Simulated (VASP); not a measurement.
Set up this calculation in VASP 6.6.1, as the native input.

```
Task                   : single point
Functional             : PBE
Dispersion             : D3(BJ)
Potentials or basis    : VASP PAW PBE potentials, release 64 (Ta_pv, C, F)
Cutoff                 : 520 eV
k mesh                 : 15 × 15 × 1
Occupations            : gaussian, width 0.1 eV
Spin                   : no spin polarisation
Dipole correction      : yes
Further INCAR settings : ALGO = Fast; EDIFF = 1e-06; NBANDS = 28
```

The structure of Ta2CF2 lies in POSCAR:

```
Ta2CF2
1.0
    2.9780000000      0.0000000000      0.0000000000
   -1.4890000000      2.5790236525      0.0000000000
    0.0000000000      0.0000000000     34.0000000000
Ta C F
2 1 2
Direct
    0.3333333333      0.6666666667      0.5397336869
    0.6666666667      0.3333333333      0.4602663131
    0.0000000000      0.0000000000      0.5000000000
    0.0000000000      0.0000000000      0.5822058824
    0.0000000000      0.0000000000      0.4177941176
```

The cell was built by a generator and needn't be a form met in nature.

One way to write it, as run:

INCAR

```
SYSTEM = Ta2CF2
PREC     = Accurate       ! precision mode
ENCUT    = 520            ! plane-wave cutoff, eV
EDIFF    = 1E-6           ! SCF threshold, eV
ISMEAR   = 0              ! smearing method
SIGMA    = 0.1            ! smearing width, eV
LREAL    = .False.        ! projectors in reciprocal space
LASPH    = .True.         ! aspherical terms in the spheres
NELM     = 100            ! most SCF steps
ALGO     = Fast           ! electronic algorithm
ISIF     = 2              ! what is computed and relaxed
LWAVE    = .False.        ! write WAVECAR
LCHARG   = .False.        ! write CHGCAR
LDIPOL   = .True.       
IDIPOL   = 3            
DIPOL    = 0.5 0.5 0.500
GGA      = PE             ! functional
IVDW     = 12             ! dispersion correction
NBANDS   = 28             ! bands
```

KPOINTS

```
Automatic mesh
0
Gamma
  15 15 1
  0 0 0
```

Potentials or basis: VASP PAW PBE potentials, release 64 (Ta_pv, C, F).

Launch:

```console
$ cat potpaw_PBE.64/Ta_pv/POTCAR potpaw_PBE.64/C/POTCAR potpaw_PBE.64/F/POTCAR > POTCAR
$ mpirun -np 1 vasp_std > vasp.out
```

It gave:

| Quantity | Value |
| --- | --- |
| Largest force | 0.036 eV/Å |
| Band gap on the k mesh | none (metal or under the smearing width) |
| Dispersion energy per atom | -0.231 eV |

Run time: 4 min on 1 thread of AMD EPYC 9R45 96-Core Processor (Zen 5) (shared host), peak memory 0.46 GiB.
